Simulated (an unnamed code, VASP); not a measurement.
**Cross-check of WS2 (2H-WS2 4 layers, 2H (AA')) between VASP and the unnamed code**

Aim: how closely do two programs agree when they are given the same cell, functional and k mesh? Of the first pair: The structure shown is the start of the unnamed-code relaxation below; VASP solves that cell, so the two are compared at the walk's first step.

Method: plane waves, with VASP 6.6.1 beside it; PBE with D3(BJ), in the unnamed code.

## (1) Starting point

The cell holds 12 atoms: 8 S and 4 W. Cell: a = 3.180 Å, b = 3.180 Å, c = 76.802 Å, α = 90.0°, β = 90.0°, γ = 120.0°. Vacuum lies along c.

## (2) the unnamed code: relaxation, PBE with D3(BJ)

The unnamed code runs on its PAW soft_1 files.

The two programs are compared at the cell with which this relaxation starts, whose forces are those of its first step.

The input, input.yaml:

```yaml
crystal:
  lattice:
    - [3.18, 0.0, 0.0]
    - [-1.59, 2.753960784, 0.0]
    - [0.0, 0.0, 76.8024809334]
  atoms:
    - { symbol: S, position: [0.3333333333, 0.6666666667, 0.3509001229] }
    - { symbol: W, position: [0.0, 0.0, 0.3735271279] }
    - { symbol: S, position: [0.3333333333, 0.6666666667, 0.3961541328] }
    - { symbol: S, position: [0.0, 0.0, 0.435215371] }
    - { symbol: W, position: [0.3333333333, 0.6666666667, 0.457842376] }
    - { symbol: S, position: [0.0, 0.0, 0.4804693809] }
    - { symbol: S, position: [0.3333333333, 0.6666666667, 0.5195306191] }
    - { symbol: W, position: [0.0, 0.0, 0.542157624] }
    - { symbol: S, position: [0.3333333333, 0.6666666667, 0.564784629] }
    - { symbol: S, position: [0.0, 0.0, 0.6038458672] }
    - { symbol: W, position: [0.3333333333, 0.6666666667, 0.6264728721] }
    - { symbol: S, position: [0.0, 0.0, 0.6490998771] }
  periodic: [true, true, false]
kpoints:
  mp_grid: { grid: [12, 12, 1] }
hamiltonian:
  xc: pbe
  dispersion: d3bj
  pseudopotentials: { kind: paw, paw: { folder: soft_1 } }
scf:
  occupations: { method: fermi_dirac, width: 0.05 }
  convergence: { dr2_threshold: 1.0e-09 }
relax:
  f_tol: 0.004
  max_steps: 90
  cell: {}
output:
  write_potential: true
  write_density: true
  volumetric_format: npy
```

The run is started by

```sh
> dft run input.yaml --threads 4 --pin off --max-ram 8192MiB --backend cpu --events-out ev --progress --plain --runs-dir out
```

Numbers of over 12 decimals in the logs are rounded to 6 here.

Log:

```text
Warning: relax.cell: scf.convergence.dr2_threshold = 1e-9 eV is looser than the 1.10847002551e-10 eV advised for a relaxation that steers and ends on the stress (1e-10 eV for each atom of the cell: 12, times the square of relax.cell.stress_2d_tol = 0.05 N/m over 32.9 Å (the atoms' height at the walk's start and 5 Å past either face), 1.520e-2 GPa, over a crystal's default 0.05). What an SCF threshold leaves in a stress goes as its square root, and in the free energy as the threshold itself, and one threshold admits the most on a small cell: [figures from the program's tests cut] Set scf.convergence.dr2_threshold to 1.10847002551e-10 eV or tighter. [rest of the remark cut]
Engine: dft, x86_64-unknown-linux-gnu
Pseudopotentials: kind: paw
Pseudopotential: S, paw, valence charge 6, recommended cutoff 420 eV (normal), soft_1/S.paw
Pseudopotential: W, paw, valence charge 14, recommended cutoff 420 eV (normal), soft_1/W.paw
Functional definition: PBE
  parameter kappa = 0.804
  parameter beta = 0.066725
  exchange = pbe_x(kappa = kappa, mu = beta*pi^2/3)
  correlation = pbe_c(beta = beta)
Crystal: 12 atoms, lattice volume = 672.605 Å³
Basis set: ecut = 420 eV, 13229 PW (Γ), exchange–correlation on 48×48×1080 points (8 copies of the dense FFT grid, shifted against one another)
Bands: 64, of which v1, the nominal top of the filled ones, is band 52 counted from 1 (51 counted from 0)
Symmetry: 12 space group operations
Space group: P-3m1 (ITA 164), of the structure as read, at distance tolerance 8.8e-5 Å
k-points: 19 of 144
Non-local potential: S, projectors of the file, l = 0: 2, l = 1: 2, l = 2: 1
Non-local potential: W, projectors of the file, l = 0: 3, l = 1: 2, l = 2: 2, l = 3: 1
PAW form: soft (Blöchl's): semilocal exchange-correlation on the pseudo side does not see the compensation charge
PAW one-centre angular grid: S, 110 points (default); XC on 64 Gauss nodes
PAW one-centre angular grid: W, 590 points (default); XC on 64 Gauss nodes
Initial density: superposition of atomic densities (neutral atoms: chi_scale 0, normalization atom)
Initial wavefunctions: pseudopotential atomic-orbital guess
Functional: x = pbe(κ = 0.804, μ = 0.219515), c = pbe(β = 0.066725)
SCF iter   1: F=—  HF=-48774.334279 eV  |F-HF|=—  |Δ(HF+E_count)|=         —  Δρ=2.69e-2  dr2=6.15e0  ethr=3.10e-3  ⟨swp⟩=11.7  Hψ=8287  notcnv=0
preconditioner: auto → Resta (q_TF=auto, 1.999 Å⁻¹)  ε∞=3.3  [insulator: Δε(μ)=1.039 eV  Ē_g=8.098 eV  σ=0.050 eV  W_gap=1.00  n_scr=48 (ndim 8)  ℏωp=12.1 eV  f_vac=0.653  D(μ)=0.00/eV (n_scr^D=0)  ε∞_Penn≈3.3  vacuum switching on, ρ_ref=4.8e-3 e/Å³]
SCF iter   2: F=—  HF=-48773.095172 eV  |F-HF|=—  |Δ(HF+E_count)|=    1.24e0  Δρ=1.22e-2  dr2=2.96e0  ethr=3.10e-3  ⟨swp⟩=4.8  Hψ=3208  notcnv=0  defer=82
SCF iter   3: F=—  HF=-48772.769796 eV  |F-HF|=—  |Δ(HF+E_count)|=   3.25e-1  Δρ=8.72e-3  dr2=6.65e-1  ethr=2.84e-3  ⟨swp⟩=3.5  Hψ=1985  notcnv=0  defer=82
SCF iter   4: F=—  HF=-48772.678951 eV  |F-HF|=—  |Δ(HF+E_count)|=   9.08e-2  Δρ=3.31e-3  dr2=8.46e-2  ethr=6.40e-4  ⟨swp⟩=3.6  Hψ=2239  notcnv=0  defer=76
SCF iter   5: F=—  HF=-48772.671322 eV  |F-HF|=—  |Δ(HF+E_count)|=   7.63e-3  Δρ=5.10e-4  dr2=3.20e-3  ethr=8.14e-5  ⟨swp⟩=3.3  Hψ=2650  notcnv=0  defer=76
SCF iter   6: F=—  HF=-48772.672469 eV  |F-HF|=—  |Δ(HF+E_count)|=   1.15e-3  Δρ=3.49e-4  dr2=4.44e-3  ethr=3.08e-6  ⟨swp⟩=3.3  Hψ=2610  notcnv=0  defer=76
SCF iter   7: F=—  HF=-48772.672198 eV  |F-HF|=—  |Δ(HF+E_count)|=   2.71e-4  Δρ=1.12e-4  dr2=1.91e-4  ethr=3.08e-6  ⟨swp⟩=2.5  Hψ=1620  notcnv=0  defer=76
SCF iter   8: F=—  HF=-48772.672273 eV  |F-HF|=—  |Δ(HF+E_count)|=   7.54e-5  Δρ=1.28e-4  dr2=4.87e-4  ethr=1.83e-7  ⟨swp⟩=3.1  Hψ=2582  notcnv=0  defer=76
SCF iter   9: F=—  HF=-48772.672229 eV  |F-HF|=—  |Δ(HF+E_count)|=   4.38e-5  Δρ=3.25e-5  dr2=1.20e-5  ethr=1.83e-7  ⟨swp⟩=2.8  Hψ=1922  notcnv=0  defer=76
SCF iter  10: F=—  HF=-48772.672241 eV  |F-HF|=—  |Δ(HF+E_count)|=   1.18e-5  Δρ=1.75e-5  dr2=1.96e-5  ethr=1.16e-8  ⟨swp⟩=3.3  Hψ=2730  notcnv=0  defer=76
SCF iter  11: F=—  HF=-48772.672231 eV  |F-HF|=—  |Δ(HF+E_count)|=   1.06e-5  Δρ=8.76e-6  dr2=3.96e-6  ethr=1.16e-8  ⟨swp⟩=2.5  Hψ=1766  notcnv=0  defer=76
SCF iter  12: F=—  HF=-48772.672202 eV  |F-HF|=—  |Δ(HF+E_count)|=   2.88e-5  Δρ=3.47e-6  dr2=4.84e-7  ethr=3.81e-9  ⟨swp⟩=2.1  Hψ=1514  notcnv=0  defer=76
[...]
basis re-selected at this cell: Δ(F+E_penalty+E_count) = +9.759e-4 eV, ΔP = +0.014 N/m vs the last step (what re-selecting the basis moved, of the pressure what is left beyond the Pulay correction that the steps carried, after the strain that the cell walked since its last selection, with what the two solves' SCF thresholds leave and, on support functions, any second-order correction that the steps lacked; it is no m [...]
WARN: The output density's exchange-correlation potential varies sharply where the density is thin. Do not read a vacuum level from v_tot or v_xc, or from such a field of the output density. On a cell that repeats whose density bears no net charge and no dipole along the vacuum's axis use v_es (v_loc + v_h of the components); under efield.dipole_correction with no amplitude use v_es + v_field, which holds any externa [...]
SCF converged after 5 iterations
Free energy (F): -48774.707822 eV
Harris-Foulkes:  -48774.707822 eV  (|F-HF|=3.42e-10)
Internal energy: -48774.707820 eV  (E = F + TS)
E sigma→0 (E₀):  -48774.707821 eV
Entropy (-TS):   -0.000001 eV (-0.000 meV/atom)
Fermi energy:    -4.607911 eV
--- Per-component energies (eV) ---
  E_band       = -2490.746280
  E_kinetic    = 2539.710260
  E_local      = -1282406.362860  (includes V_loc(G=0)·N_el)
  E_nonlocal   = 175.494817
  E_hartree    = 639758.494167
  E_xc         = -1784.983789
  E_vxc        = -1591.392825  (∫ρ·V_xc dr)
  E_paw        = -39178.911763  (= ΣΔE_a)
  E_vpaw       = -725.180169  (= ΣTr[D̂ρ^β])
  E_aug_tail   = 0.000617  (compensation charges beyond the density's cutoff)
  E_ewald      = 632126.672723
  E_disp       = -4.821993  (pairwise vdW)
  E_smearing   = -0.000001  (= −TS)
  E_closure    = -0.000000  (closes the sum)
  Σ components = -48774.707822   (vs F -48774.707822, Δ=0.00e0)
--- Forces (eV/Å), atoms counted from 1 ---
  atom   1  S      0.00000000     0.00000000     0.00056706
  atom   2  W     -0.00000000    -0.00000000     0.00003230
  atom   3  S      0.00000000     0.00000000    -0.00055460
  atom   4  S     -0.00000000    -0.00000000     0.00102675
  atom   5  W      0.00000000     0.00000000     0.00002917
  atom   6  S     -0.00000000    -0.00000000    -0.00138590
  atom   7  S      0.00000000     0.00000000     0.00138590
  atom   8  W     -0.00000000    -0.00000000    -0.00002917
  atom   9  S      0.00000000     0.00000000    -0.00102675
  atom  10  S     -0.00000000    -0.00000000     0.00055460
  atom  11  W      0.00000000     0.00000000    -0.00003230
  atom  12  S     -0.00000000     0.00000000    -0.00056706
  max |Σ_I F_I| component: 4.63e-18 eV/Å
--- 2D stress c σ (N/m, compression-positive) ---
        0.031061       0.000000       0.000000
        0.000000       0.031061       0.000000
        0.000000       0.000000       0.000000
  P = ½ c Tr σ = 0.0311 N/m
--- Band table (eV; the first three rows and the last of 19) ---
  k-point 0: bands = [... 48 lower, -6.1500, -5.6594, -5.2941, -5.0835, -2.7773, -2.7773, -2.7770, -2.7770, ... 8 higher]
  k-point 1: bands = [... 48 lower, -6.1495, -5.7334, -5.4543, -5.3077, -2.8930, -2.8831, -2.8638, -2.8553, ... 8 higher]
  k-point 2: bands = [... 48 lower, -6.2550, -6.0623, -5.9561, -5.9205, -3.4631, -3.3429, -3.1607, -3.0763, ... 8 higher]
  k-point 18: bands = [... 48 lower, -5.8063, -5.7442, -5.6687, -5.6105, -3.7636, -3.7636, -3.7505, -3.7505, ... 8 higher]
  the weakly bound empty levels are not read free of the cell's end (no_gap_told)
--- Relaxed structure (9 steps of the walk, 9 accepted, 1 SCFs on fresh bases) ---
  F+E_penalty+E_count = -48774.70782173 eV   max|allowed force component| = 1.386e-3 eV/Å   (the final SCF, on the basis selected at the relaxed cell)
  cell:  # Å, volume = 662.2681 Å³
    - [3.155469, 0.0, 0]
    - [-1.577735, 2.732717, 0]
    - [0, 0, 76.8024809334]
  atoms:
    - { symbol: S, position: [0.333333, 0.666667, 0.360794] }
    - { symbol: W, position: [3.3402330655945365e-17, -5.088522196306339e-17, 0.381327] }
    - { symbol: S, position: [0.333333, 0.666667, 0.401836] }
    - { symbol: S, position: [2.3972482469267293e-17, -5.08852219630634e-17, 0.439970] }
    - { symbol: W, position: [0.333333, 0.666667, 0.460470] }
    - { symbol: S, position: [1.0800050057745199e-17, -5.08852219630634e-17, 0.480969] }
    - { symbol: S, position: [0.333333, 0.666667, 0.519031] }
    - { symbol: W, position: [1.1164994365100258e-18, -5.088522196306338e-17, 0.539530] }
    - { symbol: S, position: [0.333333, 0.666667, 0.560030] }
    - { symbol: S, position: [-8.339478407138308e-18, -5.08852219630634e-17, 0.598164] }
    - { symbol: W, position: [0.333333, 0.666667, 0.618673] }
    - { symbol: S, position: [-2.1380553378897897e-17, -5.088522196306342e-17, 0.639206] }
```

Wall time 2.4 min (4 threads of Intel Xeon Platinum 8488C (Sapphire Rapids), shared host); peak memory 1.8 GiB.

Reading the cycles: dr2 is the Hartree energy of the density residual (eV), the measure of convergence; HF is the Harris–Foulkes estimate of the energy, which meets the free energy F at convergence.

(Part 1 of 2 ends here.)

[Lines on the potential files, build, host, timing and source positions are cut from VASP's logs without a mark.]

[Logs are printed without paths, hosts, clocks, repeated set-up lines and the standing remarks that a program may print on its own settings, such as how far it seeks lower states.]

[Hosts, paths, dates, database ids (printed as entryN), source tags and the programs' standing remarks are cut or masked in the printed files.]

[VASP runs that did not converge can be left out without a line of their own.]
